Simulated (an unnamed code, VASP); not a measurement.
# Cross-check of Te2As between VASP and the unnamed code, part 2 of 2

Aim: how closely do two programs agree when they are given the same cell, functional and k mesh? The cell is generated by rule, not measured, and may not be a known phase. The cell is taken from a series of runs on this material, whose earlier steps may have relaxed, scaled, displaced or heated it; both programs get it as it stands.

VASP 6.6.1 and the unnamed code.

So far. Step 5 (VASP: single point, LDA, pair 2): The run ends at a pressure of 0.02 GPa, with forces up to 0.17 eV/Å.

The structure was built from a prototype and need not be the compound's stable phase.

## 6. The unnamed code: single point, LDA, pair 2

Level of this step: the unnamed code beside VASP: Kohn-Sham DFT, plane waves, LDA (unnamed code).

The same cell, functional (in two slightly different forms), mesh and smearing now go to the unnamed code, which takes its cutoff from its data sets.

The cell is taken from a series of runs on this material, whose earlier steps may have relaxed, scaled, displaced or heated it; both programs get it as it stands.

input.yaml

```yaml
crystal:
  lattice:
    - [0.0, -3.4682328996, -3.4682328996]
    - [0.0, 3.4682328996, -3.4682328996]
    - [6.9364657992, 0.0, 0.0]
  atoms:
    - { symbol: As, position: [0.5, 0.5, 0.5] }
    - { symbol: As, position: [0.0, 0.0, 0.0] }
    - { symbol: Te, position: [0.0, 0.5, 0.229816811] }
    - { symbol: Te, position: [0.5, 0.0, 0.770183189] }
    - { symbol: Te, position: [0.0, 0.5, 0.729816811] }
    - { symbol: Te, position: [0.5, 0.0, 0.270183189] }
kpoints:
  mp_grid: { grid: [6, 6, 4] }
hamiltonian:
  xc: lda
scf:
  occupations: { method: methfessel_paxton, width: 0.15 }
output:
  forces: true
  stress: true
  eigenvalues: true
```

Started as:

```console
$ dft run input.yaml --threads 8 --pin off --max-ram 14336MiB --backend cpu --events-out ev --progress --plain --runs-dir out
```

Numbers of over 12 decimals in the logs are rounded to 6 here.

The program printed:

```text
[...]
Crystal: 6 atoms, lattice volume = 166.872 Å³
Basis set: ecut = 420 eV, 3299 PW (Γ)
Bands: 57, of which v1, the nominal top of the filled ones, is band 47 counted from 1 (46 counted from 0)
Symmetry: 16 space group operations
[...]
k-points: 30 of 144
[...]
k-point 0: bands = [... 43 lower, 6.8373, 6.9879, 10.1472, 10.4686, 10.4686, 11.0732, 11.2335, 11.2335, ... 6 higher]
  k-point 1: bands = [... 43 lower, 7.8028, 7.8028, 9.8216, 10.0373, 10.0373, 10.1268, 10.4915, 11.2945, ... 6 higher]
  k-point 2: bands = [... 43 lower, 8.5521, 8.6379, 8.6379, 9.3691, 9.3691, 9.4728, 9.4728, 11.6306, ... 6 higher]
  k-point 29: bands = [... 43 lower, 7.5275, 10.1183, 10.1183, 11.2203, 11.2203, 11.2535, 11.2535, 11.9885, ... 6 higher]
[key lines of the parts left out:]
SCF converged after 6 iterations
Free energy (F): -36854.203182 eV
Fermi energy:    10.036262 eV
P = ⅓ Tr σ = -0.0632 GPa (-0.632 kbar)
```

It took 2.4 s on 8 threads of Arm Neoverse V1, shared host; peak memory 0.71 GiB.

The run ends at a pressure of -0.06 GPa, with forces up to 0.17 eV/Å.

## 7. Side by side

What differs besides the data sets and the points named for the pairs above, as far as they apply: the data sets hold 94 valence electrons in the unnamed code (on its default PAW (the set named soft_2) files) and 34 in VASP. Total energies have different zeros and are not compared.

The two programs side by side:

| quantity | unnamed code | VASP | difference |
| --- | --- | --- | --- |
| pressure (GPa) | -0.06 | 0.02 | -0.08 |

Forces (eV/Å; atoms numbered as in POSCAR):

| atom | unnamed code x, y, z | VASP x, y, z |
| --- | --- | --- |
| As1 | 0.000, 0.000, 0.000 | 0.000, 0.000, 0.000 |
| As2 | 0.000, 0.000, 0.000 | 0.000, 0.000, 0.000 |
| Te3 | -0.172, 0.000, 0.000 | -0.172, 0.000, 0.000 |
| Te4 | 0.172, 0.000, 0.000 | 0.172, 0.000, 0.000 |
| Te5 | -0.172, 0.000, 0.000 | -0.172, 0.000, 0.000 |
| Te6 | 0.172, 0.000, 0.000 | 0.172, 0.000, 0.000 |

The forces differ by 0.0 meV/Å r.m.s., which is 0.0 % of the r.m.s. force of 0.081 eV/Å (both taken over all components).

## 8. The unnamed code: single point, LDA, pair 3

A single point takes one fixed geometry, so differences don't come from the geometry; what else differs is listed under the comparison.

The cell is taken from a series of runs on this material, whose earlier steps may have relaxed, scaled, displaced or heated it; both programs get it as it stands.

input.yaml, the sections that differ from step 6:

```yaml
crystal:
  lattice:
    - [0.0, -3.4682328996, -3.4682328996]
    - [0.0, 3.4682328996, -3.4682328996]
    - [6.9364657992, 0.0, 0.0]
  atoms:
    - { symbol: As, position: [0.5, 0.5, 0.5] }
    - { symbol: As, position: [0.0, 0.0, 0.0] }
    - { symbol: Te, position: [0.0, 0.5, 0.2182835602] }
    - { symbol: Te, position: [0.5, 0.0, 0.7817164398] }
    - { symbol: Te, position: [0.0, 0.5, 0.7182835602] }
    - { symbol: Te, position: [0.5, 0.0, 0.2817164398] }
# kpoints, hamiltonian, scf, output: as in step 6
```

The program printed:

```text
[...]
Crystal: 6 atoms, lattice volume = 166.872 Å³
Basis set: ecut = 420 eV, 3299 PW (Γ)
Bands: 57, of which v1, the nominal top of the filled ones, is band 47 counted from 1 (46 counted from 0)
Symmetry: 16 space group operations
[...]
k-points: 30 of 144
[...]
k-point 0: bands = [... 43 lower, 6.6871, 7.0523, 10.1548, 10.3540, 10.3540, 11.1137, 11.2009, 11.4378, ... 5 higher]
  k-point 1: bands = [... 43 lower, 7.7131, 7.7131, 9.8296, 10.0699, 10.0893, 10.0893, 10.4423, 11.2434, ... 5 higher]
  k-point 2: bands = [... 43 lower, 8.3441, 8.5964, 8.5964, 9.4673, 9.4673, 9.5902, 9.5902, 11.4144, ... 5 higher]
  k-point 29: bands = [... 43 lower, 7.5948, 9.7974, 9.7974, 11.2109, 11.2109, 11.4968, 11.4968, 11.9724, ... 5 higher]
[key lines of the parts left out:]
SCF converged after 6 iterations
Free energy (F): -36854.269007 eV
Fermi energy:    9.969491 eV
P = ⅓ Tr σ = -0.0117 GPa (-0.117 kbar)
```

Run time: 2.4 s. Hardware: 8 threads of Arm Neoverse V1, shared host; peak memory 0.71 GiB.

The run ends at a pressure of -0.01 GPa, with forces up to 0.22 eV/Å.

## 9. VASP: single point, LDA, pair 3

The same cell, functional (in two slightly different forms), mesh and smearing now go to VASP, with its own data sets.

INCAR

```
SYSTEM = Te2As
PREC = Accurate
ENCUT = 500
EDIFF = 1E-06
NELM = 120
ISMEAR = 1
SIGMA = 0.15
LREAL = .FALSE.
ALGO = Normal
GGA = PW92
NBANDS = 23
LORBIT = 11
LWAVE = .FALSE.
LCHARG = .FALSE.
ISIF = 2
LASPH = .TRUE.
GGA_COMPAT = .FALSE.
KPAR = 2
```

POSCAR

```
Te2As
1.0
    0.0000000000     -3.4682328996     -3.4682328996
    0.0000000000      3.4682328996     -3.4682328996
    6.9364657992      0.0000000000      0.0000000000
As Te
2 4
Direct
    0.5000000000      0.5000000000      0.5000000000
    0.0000000000      0.0000000000      0.0000000000
    0.0000000000      0.5000000000      0.2182835602
    0.5000000000      0.0000000000      0.7817164398
    0.0000000000      0.5000000000      0.7182835602
    0.5000000000      0.0000000000      0.2817164398
```

KPOINTS

```
Automatic mesh
0
Gamma
6 6 4
0 0 0
```

PAW data sets: As and Te (LDA family, release 64).

Started as:

```console
$ mpirun -np 2 vasp_std
```

The program printed:

```text
[... set-up lines as in an earlier step ...]
 entering main loop
       N       E                     dE             d eps       ncg     rms          rms(c)
DAV:   1     0.148111775752E+03    0.14811E+03   -0.12640E+04  1380   0.118E+03
DAV:   2    -0.115605331626E+02   -0.15967E+03   -0.15289E+03  1818   0.175E+02
DAV:   3    -0.238578409275E+02   -0.12297E+02   -0.12051E+02  1660   0.509E+01
DAV:   4    -0.241679479666E+02   -0.31011E+00   -0.30813E+00  1817   0.912E+00
[...]
DAV:   9    -0.241255338230E+02    0.16580E-05   -0.71672E-05  1659   0.438E-02    0.885E-02
DAV:  10    -0.241255315267E+02    0.22963E-05   -0.77939E-06  1734   0.145E-02    0.214E-02
DAV:  11    -0.241255316167E+02   -0.90020E-07   -0.70056E-07   970   0.464E-03
   1 F= -.24125532E+02 E0= -.24125579E+02  d E =0.142503E-03
```

Parts of OUTCAR (step 9):

```text
  Total       -0.1480509      0.1893819      0.1893819      0.0000000      0.0000000     -0.0000000
  in kB       -1.4214672      1.8182951      1.8182951      0.0000000      0.0000000     -0.0000000
  external PRESSURE =       0.7383743 kB  Pullay stress =       0.0000000 kB

 POSITION                                       TOTAL-FORCE (eV/Angst)
 -----------------------------------------------------------------------------------
      3.46823      0.00000     -3.46823         0.000000     -0.000000     -0.000000
      0.00000      0.00000      0.00000         0.000000      0.000000      0.000000
      1.51412      1.73412     -1.73412        -0.224119     -0.000000     -0.000000
      5.42235     -1.73412     -1.73412         0.224119      0.000000     -0.000000
      4.98235      1.73412     -1.73412        -0.224119      0.000000     -0.000000
      1.95412     -1.73412     -1.73412         0.224119      0.000000      0.000000
 -----------------------------------------------------------------------------------
    total drift:                                0.000000      0.000000      0.000000

  FREE ENERGIE OF THE ION-ELECTRON SYSTEM (eV)
  ---------------------------------------------------
  free  energy   TOTEN  =       -24.1255316167 eV

  energy  without entropy=      -24.1256741192  energy(sigma->0) =      -24.12557912

[... 2 parts as in an earlier step ...]

[... 1 further part left out ...]
[key lines of the parts left out:]
E-fermi :   6.5214
```

The run ends at a pressure of 0.07 GPa, with forces up to 0.22 eV/Å.

## 10. Comparison

What differs besides the data sets and the points named for the pairs above, as far as they apply: the data sets hold 94 valence electrons in the unnamed code (on its default PAW (the set named soft_2) files) and 34 in VASP. Total energies have different zeros and are not compared.

Both answers:

| quantity | unnamed code | VASP | difference |
| --- | --- | --- | --- |
| pressure (GPa) | -0.01 | 0.07 | -0.09 |

Forces (eV/Å; atoms numbered as in POSCAR):

| atom | unnamed code x, y, z | VASP x, y, z |
| --- | --- | --- |
| As1 | 0.000, 0.000, 0.000 | 0.000, 0.000, 0.000 |
| As2 | 0.000, 0.000, 0.000 | 0.000, 0.000, 0.000 |
| Te3 | -0.225, 0.000, 0.000 | -0.224, 0.000, 0.000 |
| Te4 | 0.225, 0.000, 0.000 | 0.224, 0.000, 0.000 |
| Te5 | -0.225, 0.000, 0.000 | -0.224, 0.000, 0.000 |
| Te6 | 0.225, 0.000, 0.000 | 0.224, 0.000, 0.000 |

The forces differ by 0.3 meV/Å r.m.s., which is 0.3 % of the r.m.s. force of 0.106 eV/Å (both taken over all components).

## 11. What came out

```
r.m.s. force difference (single point, LDA, pair 1) : 0.36 meV/Å
difference in pressure (single point, LDA, pair 2)  : -0.081 GPa
r.m.s. force difference (single point, LDA, pair 3) : 0.3 meV/Å
```

The difference in pressure is -0.081 GPa (single point, LDA, pair 2), within the 1 GPa picked in this series as the mark of a large difference. The data sets hold unlike numbers of valence electrons (94 in the unnamed code and 34 in VASP), so part of the differences may come from the potentials. 5 further pairs of this series are not shown here. Such differences can come from data sets, numerical settings and the points named under the comparisons, not from the functional's error against experiment.

[Lines on the potential files, build, host, timing and source positions are cut from VASP's logs without a mark.]

[Logs are printed without paths, hosts, clocks, repeated set-up lines and the standing remarks that a program may print on its own settings, such as how far it seeks lower states.]

[Hosts, paths, dates, database ids (printed as entryN), source tags and the programs' standing remarks are cut or masked in the printed files.]

[VASP runs that did not converge can be left out without a line of their own.]
